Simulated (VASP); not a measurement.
FeBiO₃ (space group R3c): the measured cell of entry 4501315 of the Crystallography Open Database is

BiFeO3 is modelled in the trigonal space group R3c, hexagonal axes (No. 161), Pearson symbol hR10. Cell: a = b = 5.5635 Å, c = 13.8350 Å, α = β = 90.00°, γ = 120.00°. Bi on 6a has 3 O at 2.282 Å and 3 O at 2.519 Å. Fe on 6a has 3 O at 1.965 Å and 3 O at 2.076 Å (octahedral). O on 18b sees 1 Fe at 1.965 Å and 1 Fe at 2.076 Å and 1 Bi at 2.282 Å and 1 Bi at 2.519 Å. (Neighbours: up to the widest gap in distance over summed covalent radii, below 1.35, at either atom; cation-cation and far metal-metal contacts left out.)
(The calculation used a cell of 10 atoms; values per cell refer to that cell.)

The numbers are results of PBE GGA with D3 dispersion (Becke-Johnson damping), VASP's PBE PAW potentials (set 64) (plane waves; VASP), not measurements. Run with 520 eV cut-off, 8×8×8 Γ-centred mesh, tetrahedra with Blöchl corrections, potentials Bi_d Fe O.

The calculation is for a static lattice at zero pressure; the measurement, at 296 K, holds thermal and zero-point expansion. The entry's conditions were not checked, so it may have been measured under pressure.

The moments were started parallel, and other spin orders were not tried in this run. It ended as a ferromagnetic metal with about 3.1 μB on each Fe, whereas real BiFeO₃ is an antiferromagnetic insulator with high-spin Fe³⁺. The differences below therefore belong to this wrong magnetic state and don't show how well the functional describes the real one.

How far does the relaxed conventional cell lie from the measured one?

```
             measured  computed  difference
-----------  --------  --------  ----------
a (Å)           5.564     5.521      -0.8 %
b (Å)           5.564     5.521      -0.8 %
c (Å)          13.835    13.588      -1.8 %
V (Å³/atom)     12.36     11.96      -3.3 %
```

The structure comes from a measured FeBiO3 entry (R3c) of the Crystallography Open Database, whose conditions weren't checked. It was relaxed first. Symmetry was kept, so distortions that lower it aren't found.
